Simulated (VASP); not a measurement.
All values below come from LDA (Ceperley-Alder, Perdew-Zunger), VASP's LDA PAW potentials (set 64) (plane waves; VASP).

A VASP calculation is set up with these files.

### POSCAR
```
HgS
1
   -0.0000000000     2.9149292129     2.9149292129
    2.9149292129    -0.0000000000     2.9149292129
    2.9149292129     2.9149292129    -0.0000000000
Hg S
1 1
Direct
  0.0000000000   0.0000000000   0.0000000000
  0.2500000000   0.2500000000   0.2500000000
```

### INCAR
```
SYSTEM=HgS
PREC=Accurate; ENCUT=400; LREAL=.FALSE.
LASPH=.TRUE.
EDIFF=1E-8; NELM=100; ALGO=Normal
LMAXMIX=6
ISMEAR=1; SIGMA=0.1
IBRION=1; NSW=30; ISIF=2
EDIFFG=-0.001
LWAVE=.FALSE.; LCHARG=.FALSE.
```

File KPOINTS:
```
Regular mesh
0
G
  10 10 10
```

POTCAR, in this order: Hg S (LDA.64 set). Program: vasp_std.

Unless said otherwise, spin-orbit coupling is left out, though it shifts the bands of the heavy elements here.

### Question
Estimate the energy per atom (σ→0), band gap (on the k-mesh).

### Answer

```json
{
  "energy per atom (σ→0)": "-2.989 eV/atom",
  "band gap (on the k-mesh)": "none (metal, semimetal or under 0.01 eV)"
}
```

OSZICAR:
```
...
DAV:  12    -0.597770365301E+01   -0.46104E-06   -0.34891E-07  1317   0.425E-03    0.587E-02
DAV:  13    -0.597770155655E+01    0.20965E-05   -0.14885E-05  1302   0.620E-02    0.603E-02
DAV:  14    -0.597770191350E+01   -0.35695E-06   -0.15901E-06  1352   0.120E-02    0.476E-02
DAV:  15    -0.597770154882E+01    0.36468E-06   -0.20442E-07  1337   0.436E-03    0.391E-02
DAV:  16    -0.597770093376E+01    0.61506E-06   -0.69081E-07  1247   0.644E-03    0.156E-02
DAV:  17    -0.597770080218E+01    0.13158E-06   -0.52202E-07  1332   0.630E-03    0.348E-03
DAV:  18    -0.597770080455E+01   -0.23765E-08   -0.81434E-09   756   0.808E-04
   1 F= -.59777008E+01 E0= -.59777702E+01  d E =-.597770E+01
```

The compound is HgS in the zinc blende structure, metacinnabar; cinnabar is the stable form. It was relaxed first. The start is the result of an earlier pass.
